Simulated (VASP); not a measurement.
VN (rock salt) is relaxed at rising pressure, each step from the one before. Symmetry mostly holds the structure type, and other phases were not tried. The mesh follows the cell, and a change of mesh leaves a small step in the series.

Consider the following.

```
VN
1.0
    0.00000     2.03795     2.03795
    2.03795     0.00000     2.03795
    2.03795     2.03795     0.00000
V N
1 1
Direct
  0.00000   0.00000   0.00000
  0.50000   0.50000   0.50000
```

Level of theory: PBEsol GGA, VASP's PBE PAW potentials (set 64) (plane waves; VASP). Numerical set-up: 620 eV cut-off, 15×15×15 Γ-centred mesh, first-order Methfessel-Paxton smearing of 0.10 eV, potentials V_sv N.

| P (GPa) | V (Å³/atom) | H − H(0) (eV/atom) | space group | gap on the mesh (eV) | k-mesh |
|---|---|---|---|---|---|
| 0 | 8.46 | 0.000 | Fm-3m | 0.00 | 15×15×15 |
| 5 | ___ | ___ | Fm-3m | 0.00 | 15×15×15 |
| 10 | 8.23 | 0.521 | Fm-3m | 0.00 | 15×15×15 |
| 20 | 8.03 | 1.028 | Fm-3m | 0.00 | 16×16×16 |
| 30 | 7.86 | 1.524 | Fm-3m | 0.00 | 16×16×16 |
| 45 | ___ | ___ | Fm-3m | 0.00 | 16×16×16 |

Task: What belongs in the gaps?

Result: 
- 5, V (Å³/atom): 8.34
- 5, H − H(0) (eV/atom): 0.262
- 45, V (Å³/atom): 7.62
- 45, H − H(0) (eV/atom): 2.249

Pressures at which the relaxation failed are left out.

The compound is VN in the rock salt structure, which distorts at low temperature. The run is not spin-polarised, so no magnetic state was tried. VASP warned that the highest band is occupied, so more bands are needed.
